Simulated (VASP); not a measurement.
# MoSeS in VASP: single point with PBEsol+D3(BJ)

Aim: the single point of MoSeS with PBEsol+D3(BJ).

Program: VASP 6.6.1. These are calculated values, not measurements. Logs are shortened: lines on timing, memory, paths and dates and some standing lists are left out, and cuts for length are marked.

## Step 1: The cell of the first run

The cell holds a sheet with vacuum, 3 atoms: a = 3.176 Å, b = 3.176 Å, c = 30.200 Å, α = 90.00°, β = 90.00°, γ = 120.00°.

## Step 2: Single point, PBEsol+D3(BJ)

Input file INCAR:

```
SYSTEM = MoSeS
  PREC = Accurate
  ENCUT = 400
  EDIFF = 1E-6
  ISMEAR = 0
  SIGMA = 0.03
  LREAL = .False.
  LASPH = .True.
  NELM = 120
  ALGO = Normal
  ISIF = 2
  LWAVE = .False.
  LCHARG = .False.
  LDIPOL = .True.
  IDIPOL = 3
  DIPOL = 0.5 0.5 0.284
  GGA = PS
  IVDW = 12
  NBANDS = 20
  GGA_COMPAT = .False.
  NELMDL = -8
```

Input file KPOINTS:

```
Automatic mesh
0
Gamma
  12 12 1
  0 0 0
```

Input file POSCAR:

```
MoSeS
1.0
    3.1756142237      0.0000000000      0.0000000000
   -1.5878071119      2.7501625904      0.0000000000
    0.0000000000      0.0000000000     30.1999999990
S Mo Se
1 1 1
Direct
    0.6666666667      0.3333333333      0.2313793455
    0.3333333333      0.6666666667      0.2820871799
    0.6666666667      0.3333333333      0.3385202296
```

Potentials or basis: VASP PAW PBE potentials, release 64 (S, Mo_sv, Se).

Command:

```console
$ cat potpaw_PBE.64/S/POTCAR potpaw_PBE.64/Mo_sv/POTCAR potpaw_PBE.64/Se/POTCAR > POTCAR
$ mpirun -np 1 vasp_std > vasp.out
```

OUTCAR:

```text
SYSTEM = MoSeS
   PREC = Accurate
   ENCUT = 400
   EDIFF = 1E-6
   ISMEAR = 0
   LREAL = .False.
   LASPH = .True.
   NELM = 120
   ISIF = 2
   GGA = PS
   IVDW = 12
   NELMDL = -8
 IVDW          = 12

 ion  position               nearest neighbor table
   1  0.667  0.333  0.231-   2 2.39   2 2.39   2 2.39
   2  0.333  0.667  0.282-   1 2.39   1 2.39   1 2.39   3 2.50   3 2.50   3 2.50
   3  0.667  0.333  0.339-   2 2.50   2 2.50   2 2.50

  LATTYP: Found a hexagonal cell.
 ALAT       =     3.1756142237
 C/A-ratio  =     9.5099712596

  Lattice vectors:

 A1 = (   3.1756142237,   0.0000000000,   0.0000000000)
 A2 = (  -1.5878071119,   2.7501625904,   0.0000000000)
 A3 = (   0.0000000000,   0.0000000000,  30.1999999990)

Analysis of symmetry for initial positions (statically):
=====================================================================
 Subroutine PRICEL returns:
 Original cell was already a primitive cell.

 Routine SETGRP: Setting up the symmetry group for a
 hexagonal supercell.

 Subroutine GETGRP returns: Found  6 space group operations
 (whereof  6 operations were pure point group operations)
 out of a pool of 24 trial point group operations.

The static configuration has the point symmetry C_3v.

Analysis of symmetry for dynamics (positions and initial velocities):
=====================================================================
 Subroutine PRICEL returns:
 Original cell was already a primitive cell.

 Routine SETGRP: Setting up the symmetry group for a
 hexagonal supercell.

 Subroutine GETGRP returns: Found  6 space group operations
 (whereof  6 operations were pure point group operations)
 out of a pool of 24 trial point group operations.

The dynamic configuration has the point symmetry C_3v.

 Subroutine INISYM returns: Found  6 space group operations
 (whereof  6 operations are pure point group operations),
 and found     1 'primitive' translations

----------------------------------------------------------------------------------------

                                     Primitive cell

  volume of cell :     263.7504

  direct lattice vectors                    reciprocal lattice vectors
     3.175614224  0.000000000  0.000000000     0.314899711  0.181807433  0.000000000
    -1.587807112  2.750162590  0.000000000     0.000000000  0.363614865  0.000000000
     0.000000000  0.000000000 30.199999999     0.000000000  0.000000000  0.033112583

  length of vectors
     3.175614224  3.175614224 30.199999999     0.363614865  0.363614865  0.033112583

  position of ions in fractional coordinates (direct lattice)
     0.666666667  0.333333333  0.231379346
     0.333333333  0.666666667  0.282087180
     0.666666667  0.333333333  0.338520230

  ion indices of the primitive-cell ions
   primitive index   ion index
                 1           1
                 2           2
                 3           3

----------------------------------------------------------------------------------------

 KPOINTS: Automatic mesh

Automatic generation of k-mesh.
 Grid dimensions read from file:
 generate k-points for:   12   12    1

 Generating k-lattice:

  Cartesian coordinates                     Fractional coordinates (reciprocal lattice)
     0.026241643  0.015150619  0.000000000     0.083333333 -0.000000000  0.000000000
     0.000000000  0.030301239  0.000000000     0.000000000  0.083333333  0.000000000
     0.000000000  0.000000000  0.033112583     0.000000000  0.000000000  1.000000000

  Length of vectors
     0.030301239  0.030301239  0.033112583

  Shift w.r.t. Gamma in fractional coordinates (k-lattice)
     0.000000000  0.000000000  0.000000000

 Subroutine IBZKPT returns following result:
 ===========================================

 Found     19 irreducible k-points:

 Following reciprocal coordinates:
            Coordinates               Weight
  0.000000  0.000000  0.000000      1.000000
  0.083333  0.000000  0.000000      6.000000
  0.166667  0.000000  0.000000      6.000000
  0.250000  0.000000  0.000000      6.000000
  0.333333  0.000000  0.000000      6.000000
  0.416667  0.000000  0.000000      6.000000
[... 11 lines left out ...]
  0.333333  0.250000  0.000000     12.000000
  0.333333  0.333333  0.000000      2.000000
   k-points           NKPTS =     19   k-points in BZ     NKDIM =     19   number of bands    NBANDS=     20
   number of dos      NEDOS =    301   number of ions     NIONS =      3
   total plane-waves  NPLWV = 115200
   dimension x,y,z NGX =    24 NGY =   24 NGZ =  200
   dimension x,y,z NGXF=    48 NGYF=   48 NGZF=  400
   ions per type =               1   1   1
   NGX,Y,Z   is equivalent  to a cutoff of  12.56, 12.56, 11.01 a.u.
   NGXF,Y,Z  is equivalent  to a cutoff of  25.13, 25.13, 22.02 a.u.
 SYSTEM =  MoSeS
   PREC   = accura    normal or accurate (medium, high low for compatibility)
   ISTART =      0    job   : 0-new  1-cont  2-samecut
   ICHARG =      2    charge: 1-file 2-atom 10-const
   ISPIN  =      1    spin polarized calculation?
   LNONCOLLINEAR =      F non collinear calculations
   LSORBIT =      F    spin-orbit coupling
   LASPH  =      T    aspherical Exc in radial PAW
   ENCUT  =  400.0 eV  29.40 Ry    5.42 a.u.   5.18  5.18 49.25*2*pi/ulx,y,z
   NELM   =    120;   NELMIN=  2; NELMDL= -8     # of ELM steps
   EDIFF  = 0.1E-05   stopping-criterion for ELM
   LREAL  =      F    real-space projection
[... 7 lines left out ...]
   TEBEG  =    0.0;   TEEND  =   0.0 temperature during run
   PSTRESS=    0.0 pullay stress
   NELECT =      26.0000    total number of electrons
   NUPDOWN=      -1.0000    fix difference up-down
   EMIN   =  10.00;   EMAX   =-10.00  energy-range for DOS
   EFERMI =   0.00;   METHOD = LEGACY
   ISMEAR =     0;   SIGMA  =   0.03  broadening in eV -4-tet -1-fermi 0-gaus
   EFERMI_NEDOS =   21; number of points for ismear=-14 and -15
   IALGO  =     38    algorithm
   IMIX   =      4    mixing-type and parameters
     AMIX     =   0.40;   BMIX     =  1.00
     AMIX_MAG =   1.60;   BMIX_MAG =  1.00
  volume/ion in A,a.u.               =      87.92       593.29
  Fermi-wavevector in a.u.,A,eV,Ry     =   0.756255  1.429115  7.781466  0.571922
  Thomas-Fermi vector in A             =   1.854334
   LORBIT       =      0    0 simple, 1 ext, 2 COOP (PROOUT), +10 PAW based schemes
   GGA     = PS    functional components
   LHFCALC =     F    Hartree Fock is set to
   AEXX    =    0.0000 exact exchange contribution
   IVDW    =    12    specifies the selected vdW correction
   LEPSILON=     F    determine dielectric tensor
   LRPA    =     F    only Hartree local field effects (RPA)
 non-spin polarized calculation
 Gauss-broadening in eV      SIGMA  =   0.03
  energy-cutoff  :      400.00
  volume of cell :      263.75
 maximum number of plane-waves:      4823
 NGX is ok and might be reduce to    24
   NGX = 11   NGY = 11   NGZ = 99

 number of electron      26.0000000 magnetization

 dipolmoment           0.000000      0.000000     -0.034233 electrons x Angstroem

 Free energy of the ion-electron system (eV)
  ---------------------------------------------------
  ext. energy  EPLUGINS =         0.00000000
  ---------------------------------------------------
  free energy    TOTEN  =       -22.47257017 eV

  energy without entropy =      -22.47257017  energy(sigma->0) =      -22.47257017

 E-fermi :  -2.8793     XC(G=0):  -2.6623

 val. band max:       -3.0591140411   @ k =   0.3333   0.3333   0.0000
 cond. band min:      -1.3383413606   @ k =   0.1667   0.1667   0.0000
 fundamental gap:      1.7207726805
 Fermi energy:        -2.8793002985

 k-point     1 :       0.0000    0.0000    0.0000
  band No.  band energies     occupation
      1     -63.6951      2.00000
      2     -37.9341      2.00000
      3     -37.6583      2.00000
      4     -37.6583      2.00000
      5     -17.5273      2.00000
      6     -16.1492      2.00000
[... 12 lines left out ...]
     19       2.4258      0.00000
     20       2.5819      0.00000

 k-point     2 :       0.0833    0.0000    0.0000
  band No.  band energies     occupation
      1     -63.6924      2.00000
      2     -37.9287      2.00000
      3     -37.6849      2.00000
      4     -37.6643      2.00000
      5     -17.4192      2.00000
      6     -16.0950      2.00000
[... 12 lines left out ...]
     19       2.5753      0.00000
     20       2.7383      0.00000

 k-point     3 :       0.1667    0.0000    0.0000
  band No.  band energies     occupation
      1     -63.6852      2.00000
      2     -37.9138      2.00000
      3     -37.7571      2.00000
      4     -37.6807      2.00000
      5     -17.1095      2.00000
      6     -15.9406      2.00000
[... 12 lines left out ...]
     19       2.9916      0.00000
     20       3.1443      0.00000

 k-point     4 :       0.2500    0.0000    0.0000
  band No.  band energies     occupation
      1     -63.6754      2.00000
      2     -37.8937      2.00000
      3     -37.8547      2.00000
      4     -37.7032      2.00000
      5     -16.6439      2.00000
      6     -15.7119      2.00000
[... 12 lines left out ...]
     19       3.6624      0.00000
     20       3.7512      0.00000

 k-point     5 :       0.3333    0.0000    0.0000
  band No.  band energies     occupation
      1     -63.6655      2.00000
      2     -37.9507      2.00000
      3     -37.8732      2.00000
      4     -37.7255      2.00000
      5     -16.1095      2.00000
      6     -15.4556      2.00000
[... 12 lines left out ...]
     19       4.3734      0.00000
     20       4.5841      0.00000
[... 238 lines left out ...]
      6     -15.0559      2.00000
[... 12 lines left out ...]
     19       5.6191      0.00000
     20       6.1279      0.00000

 k-point    17 :       0.2500    0.2500    0.0000
  band No.  band energies     occupation
      1     -63.6556      2.00000
      2     -37.9740      2.00000
      3     -37.8529      2.00000
      4     -37.8214      2.00000
      5     -15.5083      2.00000
      6     -15.1403      2.00000
[... 12 lines left out ...]
     19       5.0776      0.00000
     20       5.4516      0.00000

 k-point    18 :       0.3333    0.2500    0.0000
  band No.  band energies     occupation
      1     -63.6519      2.00000
      2     -37.9788      2.00000
      3     -37.8601      2.00000
      4     -37.8454      2.00000
      5     -15.2659      2.00000
      6     -14.9998      2.00000
[... 12 lines left out ...]
     19       4.9329      0.00000
     20       6.0280      0.00000

 k-point    19 :       0.3333    0.3333    0.0000
  band No.  band energies     occupation
      1     -63.6506      2.00000
      2     -37.9496      2.00000
      3     -37.9053      2.00000
      4     -37.8427      2.00000
      5     -15.1806      2.00000
      6     -14.9414      2.00000
[... 12 lines left out ...]
     19       4.1197      0.00000
     20       6.4028      0.00000

------------------------ aborting loop because EDIFF is reached ----------------------------------------

 vacuum level on the upper side and lower side of the slab       (xc-potential included)        -0.356         0.339

 Edisp (eV)   -0.81089

 E8    (eV) :    -0.5432

  FORCE on cell =-STRESS in cart. coord.  units (eV):
  Direction    XX          YY          ZZ          XY          YZ          ZX
  --------------------------------------------------------------------------------------
  -------------------------------------------------------------------------------------
  Total      -0.04097    -0.04097    -0.02875     0.00000     0.00000     0.00000
  in kB      -0.24886    -0.24886    -0.17463     0.00000     0.00000     0.00000
  external pressure =       -0.22 kB  Pullay stress =        0.00 kB

 VOLUME and BASIS-vectors are now :
 -----------------------------------------------------------------------------
  energy-cutoff  :      400.00
  volume of cell :      263.75
      direct lattice vectors                 reciprocal lattice vectors
     3.175614224  0.000000000  0.000000000     0.314899711  0.181807433  0.000000000
    -1.587807112  2.750162590  0.000000000     0.000000000  0.363614865  0.000000000
     0.000000000  0.000000000 30.199999999     0.000000000  0.000000000  0.033112583

 POSITION                                       TOTAL-FORCE (eV/Angst)
 -----------------------------------------------------------------------------------
      1.58781      0.91672      6.98766        -0.000000      0.000000     -0.002655
     -0.00000      1.83344      8.51903         0.000000     -0.000000     -0.046523
      1.58781      0.91672     10.22331         0.000000     -0.000000      0.049179
 -----------------------------------------------------------------------------------
    total drift:                                0.000000     -0.000000      0.000275

  FREE ENERGIE OF THE ION-ELECTRON SYSTEM (eV)
  ---------------------------------------------------
  free  energy   TOTEN  =       -23.2834586746 eV

  energy  without entropy=      -23.2834586746  energy(sigma->0) =      -23.28345867

 vacuum level on the upper side and lower side of the slab         2.215         2.924
```

It took 2.8 min on 1 thread of Intel Xeon 8481C, shared host; peak memory 0.35 GiB.

Results:

* Free energy: -23.2835 eV
* Largest force: 0.049 eV/Å
* Band gap on the k mesh: 1.72 eV (least direct gap 1.80 eV)
* Dispersion energy per atom: -0.270 eV

Forces in eV/Å, atoms in the order of the input:
```
S    0.000  0.000 -0.003
Mo   0.000  0.000 -0.047
Se   0.000  0.000  0.049
```

Levels at points of the mesh, in eV from the valence-band top:
```
           k point  band 9  band 10  band 11  band 12  band 13  band 14  band 15  band 16  band 17  band 18
(0.00, 0.00, 0.00)   -2.43    -2.09    -1.10    -1.10    -0.17     3.02     3.02     3.40     3.40     4.84
(0.50, 0.00, 0.00)   -4.04    -3.00    -2.01    -0.68    -0.60     2.34     2.71     3.82     4.41     5.94
```

Caveat: the PAW data sets were made with another functional, which shifts forces and pressure a little.
